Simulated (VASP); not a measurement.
These are PBEsol GGA, VASP's PBE PAW potentials (set 64) (plane waves; VASP) values and carry that method's errors.

VASP input:

### INCAR
```
! general
SYSTEM =K
PREC   =Accurate
ENCUT  =500
LREAL  =F
LASPH  =T

! electronic loop
EDIFF  =1E-6
NELM   =100
ALGO   =Normal

! smearing
ISMEAR =1
SIGMA  =0.1

! functional
GGA    =PS

! ions
IBRION =2
NSW    =40
ISIF   =3
EDIFFG =-0.02
PSTRESS=300

! output
LWAVE  =F
LCHARG =F
```

KPOINTS:
```
Automatic mesh
0
Gamma
15 15 15
0 0 0
```

File POSCAR:
```
K
1
   -1.7471935201     1.7471935201     1.7471935201
    1.7471935201    -1.7471935201     1.7471935201
    1.7471935201     1.7471935201    -1.7471935201
K
1
Direct
  0.0000000000   0.0000000000   0.0000000000
```

POTCAR, in this order: K_sv (PBE.64 set). Program: vasp_std.

The resulting files:

### OUTCAR
```
 ion  position               nearest neighbor table
   1  0.000  0.000  0.000-
  LATTYP: Found a body centered cubic cell.
 ALAT       =     3.4943870402
 Subroutine PRICEL returns:
 Original cell was already a primitive cell.
 Subroutine GETGRP returns: Found 48 space group operations
The static configuration has the point symmetry O_h .
The dynamic configuration has the point symmetry O_h .
 Subroutine INISYM returns: Found 48 space group operations
 Subroutine IBZKPT returns following result:
 Found    120 irreducible k-points:

 Following reciprocal coordinates:
            Coordinates               Weight
  0.000000  0.000000  0.000000      1.000000
  0.066667  0.000000  0.000000     12.000000
  0.133333  0.000000  0.000000     12.000000
  0.200000  0.000000  0.000000     12.000000
  0.266667  0.000000  0.000000     12.000000
  0.333333  0.000000  0.000000     12.000000
  0.400000  0.000000  0.000000     12.000000
  0.466667  0.000000  0.000000     12.000000
  0.066667  0.066667  0.000000     24.000000
  0.133333  0.066667 -0.000000     48.000000
  0.200000  0.066667  0.000000     48.000000
  0.266667  0.066667  0.000000     48.000000
  0.333333  0.066667 -0.000000     48.000000
  0.400000  0.066667  0.000000     48.000000
  0.466667  0.066667  0.000000     24.000000
  0.133333  0.133333  0.000000     24.000000
  0.200000  0.133333  0.000000     48.000000
  0.266667  0.133333 -0.000000     48.000000
  0.333333  0.133333 -0.000000     48.000000
  0.400000  0.133333  0.000000     48.000000
  0.200000  0.200000  0.000000     24.000000
  0.266667  0.200000  0.000000     48.000000
  0.333333  0.200000  0.000000     48.000000
  0.400000  0.200000  0.000000     24.000000
  0.266667  0.266667  0.000000     24.000000
...
```

File OSZICAR:
```
       N       E                     dE             d eps       ncg     rms          rms(c)
DAV:   1     0.517346934454E+02    0.51735E+02   -0.46361E+03  1944   0.101E+03
DAV:   2     0.184674683564E+01   -0.49888E+02   -0.49519E+02  2120   0.238E+02
DAV:   3     0.104200125087E+01   -0.80475E+00   -0.76852E+00  2952   0.291E+01
DAV:   4     0.103312596568E+01   -0.88753E-02   -0.88723E-02  2512   0.223E+00
DAV:   5     0.103301324472E+01   -0.11272E-03   -0.11271E-03  3112   0.138E-01    0.624E+00
DAV:   6     0.105120322985E+01    0.18190E-01   -0.71986E-02  2200   0.297E+00    0.422E+00
DAV:   7     0.104296839345E+01   -0.82348E-02   -0.59989E-02  2856   0.258E+00    0.112E+00
DAV:   8     0.104365053073E+01    0.68214E-03   -0.63390E-03  2064   0.925E-01    0.232E-01
DAV:   9     0.104366240527E+01    0.11875E-04   -0.20930E-04  3104   0.168E-01    0.107E-01
DAV:  10     0.104365416679E+01   -0.82385E-05   -0.70539E-06  2280   0.365E-02    0.138E-02
DAV:  11     0.104365426862E+01    0.10183E-06   -0.12295E-07  1344   0.439E-03
   1 F= 0.50384419E+01 E0= 0.50381456E+01  d E =0.503844E+01
       N       E                     dE             d eps       ncg     rms          rms(c)
DAV:   1     0.977664956599E+00   -0.65989E-01   -0.31686E-01  2296   0.676E+00    0.973E-01
DAV:   2     0.988698681621E+00    0.11034E-01   -0.26488E-02  2264   0.193E+00    0.278E-01
DAV:   3     0.990666287325E+00    0.19676E-02   -0.10503E-02  2728   0.916E-01    0.232E-01
DAV:   4     0.990394122280E+00   -0.27217E-03   -0.31944E-04  3104   0.157E-01    0.776E-02
DAV:   5     0.990278135929E+00   -0.11599E-03   -0.41781E-04  2672   0.121E-01    0.220E-02
DAV:   6     0.990284937065E+00    0.68011E-05   -0.80110E-06  3000   0.234E-02    0.130E-03
DAV:   7     0.990284653971E+00   -0.28309E-06   -0.24823E-07  1024   0.372E-03
   2 F= 0.50377277E+01 E0= 0.50372395E+01  d E =-.714147E-03
```

OUTCAR:
```
------------------------ aborting loop because EDIFF is reached ----------------------------------------
  FORCE on cell =-STRESS in cart. coord.  units (eV):
  Direction    XX          YY          ZZ          XY          YZ          ZX
  --------------------------------------------------------------------------------------
  Total        4.0598134      4.0598134      4.0598134     -0.0000000     -0.0000000      0.0000000
  in kB      300.9168954    300.9168954    300.9168954     -0.0000000     -0.0000000      0.0000000
  external PRESSURE =       0.9168954 kB  Pullay stress =     300.0000000 kB
  volume of cell :       21.62
      direct lattice vectors                 reciprocal lattice vectors
    -1.754836647  1.754836647  1.754836647     0.000000000  0.284926805  0.284926805
     1.754836647 -1.754836647  1.754836647     0.284926805  0.000000000  0.284926805
     1.754836647  1.754836647 -1.754836647     0.284926805  0.284926805  0.000000000
 POSITION                                       TOTAL-FORCE (eV/Angst)
 -----------------------------------------------------------------------------------
      0.00000      0.00000      0.00000        -0.000000      0.000000     -0.000000
 -----------------------------------------------------------------------------------
    total drift:                               -0.000000      0.000000      0.000000
  FREE ENERGIE OF THE ION-ELECTRON SYSTEM (eV)
  ---------------------------------------------------
  free  energy   TOTEN  =         0.9902846540 eV

  energy  without entropy=        0.9888200575  energy(sigma->0) =        0.98979646
  enthalpy is  TOTEN    =         5.0377277359 eV   P V=        4.0474430820

 reached required accuracy - stopping structural energy minimisation
```
(Selected blocks of OUTCAR.)

**CONTCAR**
```
K
   1.00000000000000
    -1.7548366474128678    1.7548366474128678    1.7548366474128678
     1.7548366474128678   -1.7548366474128678    1.7548366474128678
     1.7548366474128678    1.7548366474128678   -1.7548366474128678
  K
     1
Direct
     0.0000000000000000    0.0000000000000000    0.0000000000000000
```

The compound is K in the bcc structure. This run relaxes it under an external pressure of 30 GPa, where bcc is no longer potassium's stable phase: the cell is a hypothetical one, held in bcc. Symmetry was kept, so distortions that lower it aren't found.
